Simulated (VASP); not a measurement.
Computed with PBE GGA, VASP's PBE PAW potentials (set 64) (plane waves; VASP 6.6.1).

A VASP calculation is set up with these files.

### POSCAR
```
Zr
1
    1.6144463434    -2.7963030387     0.0000000000
    1.6144463434     2.7963030387     0.0000000000
    0.0000000000    -0.0000000000     5.1733133976
Zr
2
Direct
  0.3333330000   0.6666670000   0.2500000000
  0.6666670000   0.3333330000   0.7500000000
```

### KPOINTS
```
Automatic mesh
0
Gamma
12 12 8
0 0 0
```

### INCAR
```
! general
SYSTEM   =  Zr
PREC     =  Accurate
ENCUT    =  480   ! plane-wave cut-off (eV)
LREAL    =  .FALSE.
LASPH    =  .TRUE.   ! aspherical one-centre terms

! electronic loop
EDIFF    =  1E-7   ! SCF stop (eV)
NELM     =  100   ! most electronic steps
ALGO     =  Normal
LMAXMIX  =  4   ! l cut-off of mixed one-centre charges

! smearing
ISMEAR   =  1   ! Methfessel-Paxton
SIGMA    =  0.1   ! width (eV)

! functional
GGA      =  PE

! ions
IBRION   =  2   ! conjugate gradients
NSW      =  40
ISIF     =  3
EDIFFG   =  -0.01   ! ionic stop
PSTRESS  =  300   ! kbar

! output
LWAVE    =  .FALSE.
LCHARG   =  .FALSE.
```

POTCAR, in this order: Zr_sv (PBE.64 set). Program: vasp_std.

What VASP printed:

File OUTCAR:
```
 ion  position               nearest neighbor table
   1  0.333  0.667  0.250-   2 3.19   2 3.19   2 3.19   2 3.19   2 3.19   2 3.19
   2  0.667  0.333  0.750-   1 3.19   1 3.19   1 3.19   1 3.19   1 3.19   1 3.19
  LATTYP: Found a hexagonal cell.
 ALAT       =     3.2288926399
 C/A-ratio  =     1.6021943045
 Subroutine PRICEL returns:
 Original cell was already a primitive cell.
 Subroutine GETGRP returns: Found 24 space group operations
The static configuration has the point symmetry D_3d.
 The point group associated with its full space group is D_6h.
The dynamic configuration has the point symmetry D_3d.
 Subroutine INISYM returns: Found 24 space group operations
 Subroutine IBZKPT returns following result:
 Found     95 irreducible k-points:

 Following reciprocal coordinates:
            Coordinates               Weight
  0.000000  0.000000  0.000000      1.000000
  0.083333  0.000000  0.000000      6.000000
  0.166667 -0.000000  0.000000      6.000000
  0.250000 -0.000000  0.000000      6.000000
  0.333333 -0.000000  0.000000      6.000000
  0.416667 -0.000000  0.000000      6.000000
  0.500000 -0.000000  0.000000      3.000000
  0.083333  0.083333  0.000000      6.000000
  0.166667  0.083333  0.000000     12.000000
  0.250000  0.083333  0.000000     12.000000
  0.333333  0.083333  0.000000     12.000000
  0.416667  0.083333  0.000000     12.000000
  0.166667  0.166667  0.000000      6.000000
  0.250000  0.166667  0.000000     12.000000
  0.333333  0.166667  0.000000     12.000000
  0.416667  0.166667  0.000000      6.000000
  0.250000  0.250000  0.000000      6.000000
  0.333333  0.250000  0.000000     12.000000
  0.333333  0.333333  0.000000      2.000000
  0.000000  0.000000  0.125000      2.000000
  0.083333  0.000000  0.125000     12.000000
  0.166667 -0.000000  0.125000     12.000000
...
```

**OSZICAR**
```
...
DAV:  11    -0.165280732411E+02    0.37962E-05   -0.24663E-05  3224   0.651E-02    0.853E-03
DAV:  12    -0.165280735124E+02   -0.27139E-06   -0.13552E-06  4128   0.139E-02    0.448E-04
DAV:  13    -0.165280734831E+02    0.29390E-07   -0.42415E-08  2088   0.150E-03
   3 F= -.92575287E+01 E0= -.92577377E+01  d E =-.965204E+00
       N       E                     dE             d eps       ncg     rms          rms(c)
DAV:   1    -0.165120072096E+02    0.16066E-01   -0.58221E+00  3544   0.260E+01    0.503E+00
DAV:   2    -0.163691005505E+02    0.14291E+00   -0.49935E-01  3464   0.686E+00    0.144E+00
DAV:   3    -0.163356194798E+02    0.33481E-01   -0.18511E-01  4464   0.341E+00    0.899E-01
DAV:   4    -0.163408668179E+02   -0.52473E-02   -0.17671E-02  3720   0.614E-01    0.366E-01
DAV:   5    -0.163448055034E+02   -0.39387E-02   -0.14064E-02  4592   0.687E-01    0.142E-01
DAV:   6    -0.163448130324E+02   -0.75291E-05   -0.50357E-04  3976   0.190E-01    0.443E-02
DAV:   7    -0.163448319816E+02   -0.18949E-04   -0.24309E-05  3960   0.533E-02    0.833E-03
DAV:   8    -0.163448363135E+02   -0.43319E-05   -0.17695E-06  4160   0.152E-02    0.330E-03
DAV:   9    -0.163448369556E+02   -0.64206E-06   -0.50875E-07  2896   0.400E-03    0.842E-04
DAV:  10    -0.163448370304E+02   -0.74854E-07   -0.38882E-08  1664   0.172E-03
   4 F= -.92883337E+01 E0= -.92886402E+01  d E =-.996009E+00
       N       E                     dE             d eps       ncg     rms          rms(c)
DAV:   1    -0.162963583793E+02    0.48479E-01   -0.59560E-01  3544   0.836E+00    0.160E+00
DAV:   2    -0.162819298185E+02    0.14429E-01   -0.52479E-02  3568   0.222E+00    0.473E-01
DAV:   3    -0.162783778039E+02    0.35520E-02   -0.19221E-02  4504   0.110E+00    0.288E-01
DAV:   4    -0.162789393060E+02   -0.56150E-03   -0.18655E-03  3688   0.203E-01    0.118E-01
DAV:   5    -0.162793757967E+02   -0.43649E-03   -0.14275E-03  4592   0.222E-01    0.484E-02
DAV:   6    -0.162793829051E+02   -0.71085E-05   -0.53692E-05  3696   0.622E-02    0.139E-02
DAV:   7    -0.162793860712E+02   -0.31661E-05   -0.22444E-06  4392   0.158E-02    0.380E-03
DAV:   8    -0.162793874985E+02   -0.14273E-05   -0.26486E-07  2296   0.627E-03    0.111E-03
DAV:   9    -0.162793876538E+02   -0.15523E-06   -0.57152E-08  1616   0.199E-03    0.412E-04
DAV:  10    -0.162793876505E+02    0.32132E-08   -0.18474E-08  1552   0.956E-04
   5 F= -.92901989E+01 E0= -.92904510E+01  d E =-.997874E+00
       N       E                     dE             d eps       ncg     rms          rms(c)
DAV:   1    -0.163155501717E+02   -0.36163E-01   -0.13999E-01  3544   0.406E+00    0.767E-01
DAV:   2    -0.163122187008E+02    0.33315E-02   -0.12561E-02  3608   0.109E+00    0.232E-01
DAV:   3    -0.163113802549E+02    0.83845E-03   -0.45982E-03  4496   0.540E-01    0.138E-01
DAV:   4    -0.163114975206E+02   -0.11727E-03   -0.44215E-04  3696   0.101E-01    0.568E-02
DAV:   5    -0.163115803971E+02   -0.82877E-04   -0.32723E-04  4608   0.107E-01    0.243E-02
DAV:   6    -0.163115785668E+02    0.18304E-05   -0.12625E-05  3440   0.301E-02    0.654E-03
DAV:   7    -0.163115781408E+02    0.42595E-06   -0.50044E-07  3576   0.732E-03    0.218E-03
DAV:   8    -0.163115776021E+02    0.53870E-06   -0.88151E-08  1744   0.364E-03    0.626E-04
DAV:   9    -0.163115775629E+02    0.39230E-07   -0.21129E-08  1568   0.113E-03
   6 F= -.92897904E+01 E0= -.92900698E+01  d E =-.997466E+00
       N       E                     dE             d eps       ncg     rms          rms(c)
DAV:   1    -0.163482690183E+02   -0.36691E-01   -0.27123E+00  3040   0.157E+01    0.119E+00
DAV:   2    -0.163161400483E+02    0.32129E-01   -0.81276E-02  3472   0.232E+00    0.560E-01
DAV:   3    -0.163064450618E+02    0.96950E-02   -0.36991E-02  3984   0.146E+00    0.112E-01
DAV:   4    -0.163065478548E+02   -0.10279E-03   -0.63191E-04  3736   0.239E-01    0.519E-02
DAV:   5    -0.163065721117E+02   -0.24257E-04   -0.69632E-05  3952   0.724E-02    0.146E-02
DAV:   6    -0.163065726690E+02   -0.55732E-06   -0.14866E-06  3984   0.104E-02    0.727E-03
DAV:   7    -0.163065726673E+02    0.17462E-08   -0.76904E-07  3776   0.798E-03
   7 F= -.92983718E+01 E0= -.92985753E+01  d E =-.858144E-02
       N       E                     dE             d eps       ncg     rms          rms(c)
DAV:   1    -0.163623787216E+02   -0.55806E-01   -0.45617E+00  3056   0.203E+01    0.158E+00
DAV:   2    -0.163058868293E+02    0.56492E-01   -0.13883E-01  3424   0.299E+00    0.738E-01
DAV:   3    -0.162887216852E+02    0.17165E-01   -0.66214E-02  3944   0.193E+00    0.150E-01
DAV:   4    -0.162888933348E+02   -0.17165E-03   -0.11985E-03  3840   0.319E-01    0.719E-02
DAV:   5    -0.162889353488E+02   -0.42014E-04   -0.11981E-04  4048   0.921E-02    0.174E-02
DAV:   6    -0.162889363448E+02   -0.99596E-06   -0.19034E-06  3864   0.126E-02    0.936E-03
DAV:   7    -0.162889362085E+02    0.13626E-06   -0.15610E-06  3944   0.111E-02    0.157E-03
DAV:   8    -0.162889361770E+02    0.31508E-07   -0.24887E-08  1712   0.178E-03
   8 F= -.93008727E+01 E0= -.93012205E+01  d E =-.110823E-01
       N       E                     dE             d eps       ncg     rms          rms(c)
DAV:   1    -0.162983128052E+02   -0.93766E-02   -0.25476E-01  3072   0.480E+00    0.383E-01
DAV:   2    -0.162950906406E+02    0.32222E-02   -0.77851E-03  3408   0.729E-01    0.174E-01
DAV:   3    -0.162941534347E+02    0.93721E-03   -0.35154E-03  3896   0.451E-01    0.375E-02
DAV:   4    -0.162941616320E+02   -0.81973E-05   -0.59383E-05  3744   0.721E-02    0.174E-02
DAV:   5    -0.162941627523E+02   -0.11203E-05   -0.73262E-06  4096   0.222E-02    0.448E-03
DAV:   6    -0.162941624720E+02    0.28036E-06   -0.11980E-07  2288   0.324E-03    0.220E-03
DAV:   7    -0.162941623971E+02    0.74872E-07   -0.75563E-08  1728   0.317E-03
   9 F= -.93010846E+01 E0= -.93013490E+01  d E =-.112942E-01
       N       E                     dE             d eps       ncg     rms          rms(c)
DAV:   1    -0.162320601624E+02    0.62102E-01   -0.12564E+00  3544   0.121E+01    0.238E+00
DAV:   2    -0.162013264138E+02    0.30734E-01   -0.10906E-01  3520   0.322E+00    0.689E-01
DAV:   3    -0.161939416870E+02    0.73847E-02   -0.40199E-02  4520   0.160E+00    0.421E-01
DAV:   4    -0.161951090577E+02   -0.11674E-02   -0.37800E-03  3648   0.287E-01    0.172E-01
DAV:   5    -0.161960079405E+02   -0.89888E-03   -0.30611E-03  4608   0.324E-01    0.705E-02
DAV:   6    -0.161960188757E+02   -0.10935E-04   -0.11121E-04  3648   0.896E-02    0.206E-02
DAV:   7    -0.161960240053E+02   -0.51296E-05   -0.47292E-06  4384   0.225E-02    0.638E-03
DAV:   8    -0.161960263912E+02   -0.23860E-05   -0.68643E-07  3320   0.102E-02    0.162E-03
DAV:   9    -0.161960265755E+02   -0.18422E-06   -0.74028E-08  1816   0.174E-03    0.584E-04
DAV:  10    -0.161960266348E+02   -0.59315E-07   -0.25126E-08  1616   0.122E-03
  10 F= -.92995520E+01 E0= -.92998885E+01  d E =0.153258E-02
       N       E                     dE             d eps       ncg     rms          rms(c)
DAV:   1    -0.162808648182E+02   -0.84838E-01   -0.58883E-01  3528   0.834E+00    0.159E+00
DAV:   2    -0.162668126245E+02    0.14052E-01   -0.52944E-02  3640   0.223E+00    0.483E-01
DAV:   3    -0.162632457016E+02    0.35669E-02   -0.19242E-02  4528   0.111E+00    0.283E-01
DAV:   4    -0.162637596883E+02   -0.51399E-03   -0.18079E-03  3680   0.206E-01    0.117E-01
DAV:   5    -0.162641411655E+02   -0.38148E-03   -0.13790E-03  4608   0.219E-01    0.501E-02
DAV:   6    -0.162641402328E+02    0.93274E-06   -0.53671E-05  3400   0.609E-02    0.136E-02
DAV:   7    -0.162641402731E+02   -0.40353E-07   -0.19208E-06  4696   0.138E-02    0.571E-03
DAV:   8    -0.162641392510E+02    0.10222E-05   -0.59591E-07  3392   0.905E-03    0.140E-03
DAV:   9    -0.162641392493E+02    0.16826E-08   -0.31033E-08  1592   0.155E-03
  11 F= -.93014902E+01 E0= -.93017774E+01  d E =-.405639E-03
```

### OUTCAR
```
------------------------ aborting loop because EDIFF is reached ----------------------------------------
  FORCE on cell =-STRESS in cart. coord.  units (eV):
  Direction    XX          YY          ZZ          XY          YZ          ZX
  --------------------------------------------------------------------------------------
  Total        6.9613054      6.9613049      6.9651655      0.0000000     -0.0000000      0.0000000
  in kB      299.9421052    299.9420852    300.1084272      0.0000000     -0.0000000      0.0000000
  external PRESSURE =      -0.0024608 kB  Pullay stress =     300.0000000 kB
  volume of cell :       37.18
      direct lattice vectors                 reciprocal lattice vectors
     1.477758618 -2.559552922  0.000000000     0.338350251 -0.195346615 -0.000000000
     1.477758618  2.559552922 -0.000000000     0.338350251  0.195346615 -0.000000000
     0.000000000  0.000000000  4.915483282     0.000000000  0.000000000  0.203438796
 POSITION                                       TOTAL-FORCE (eV/Angst)
 -----------------------------------------------------------------------------------
      1.47776      0.85319      1.22887         0.000000     -0.000000     -0.000000
      1.47776     -0.85319      3.68661        -0.000000      0.000000      0.000000
 -----------------------------------------------------------------------------------
    total drift:                               -0.000086      0.001055     -0.000017
  FREE ENERGIE OF THE ION-ELECTRON SYSTEM (eV)
  ---------------------------------------------------
  free  energy   TOTEN  =       -16.2641392493 eV

  energy  without entropy=      -16.2650010063  energy(sigma->0) =      -16.26442650
  enthalpy is  TOTEN    =        -9.3014901906 eV   P V=        6.9626490587

 reached required accuracy - stopping structural energy minimisation
```
(Selected blocks of OUTCAR.)

### CONTCAR
```
Zr
   1.00000000000000
     1.4777586180578002   -2.5595529224362310    0.0000000000000000
     1.4777586180578002    2.5595529224362310   -0.0000000000000000
     0.0000000000000000    0.0000000000000000    4.9154832824740859
  Zr
     2
Direct
     0.3333330000000032    0.6666669999999968    0.2500000000000000
     0.6666669999999968    0.3333330000000032    0.7500000000000000
```

File OUTCAR:
```
 val. band max:       11.6954072963   @ k =   0.2500   0.2500   0.0000

 cond. band min:      11.7470668083   @ k =   0.3333   0.1667   0.3750


 Fermi energy:        11.7288284712

 k-point     1 :       0.0000    0.0000    0.0000
  band No.  band energies     occupation
      1     -36.7823      2.00000
      2     -36.4578      2.00000
      3     -15.7268      2.00000
      4     -14.0155      2.00000
      5     -14.0155      2.00000
      6     -13.8808      2.00000
      7     -13.7997      2.00000
      8     -13.7997      2.00000
      9       5.8339      2.00000
     10       8.1005      2.00000
     11      12.3288     -0.00000
     12      12.6714     -0.00000
     13      12.6714     -0.00000
     14      13.4823     -0.00000
     15      13.4823     -0.00000
     16      13.6399     -0.00000

 k-point     2 :       0.0833    0.0000    0.0000
  band No.  band energies     occupation
      1     -36.7617      2.00000
      2     -36.4465      2.00000
      3     -15.6853      2.00000
      4     -14.1270      2.00000
      5     -14.0487      2.00000
      6     -13.9130      2.00000
      7     -13.8936      2.00000
      8     -13.8151      2.00000
      9       6.0961      2.00000
     10       8.3507      2.00000
     11      11.9657     -0.00408
     12      12.8820     -0.00000
     13      12.9189     -0.00000
     14      13.0323     -0.00000
     15      13.2482     -0.00000
     16      13.7197     -0.00000

 k-point     3 :       0.1667   -0.0000    0.0000
  band No.  band energies     occupation
      1     -36.7040      2.00000
      2     -36.4162      2.00000
      3     -15.5663      2.00000
      4     -14.4277      2.00000
      5     -14.2099      2.00000
      6     -14.1352      2.00000
      7     -13.9336      2.00000
      8     -13.8597      2.00000
      9       6.8037      2.00000
     10       8.9443      2.00000
     11      11.3417      2.00000
     12      11.7875      0.17247
     13      12.6240     -0.00000
...
```

Energy and stress use the plane-wave basis of the starting cell.

The material is elemental Zr in the hcp structure. This run relaxes it under an external pressure of 30 GPa, where hcp is no longer the stable phase: under compression zirconium turns into the omega phase and then bcc. Symmetry was kept, so distortions that lower it aren't found.
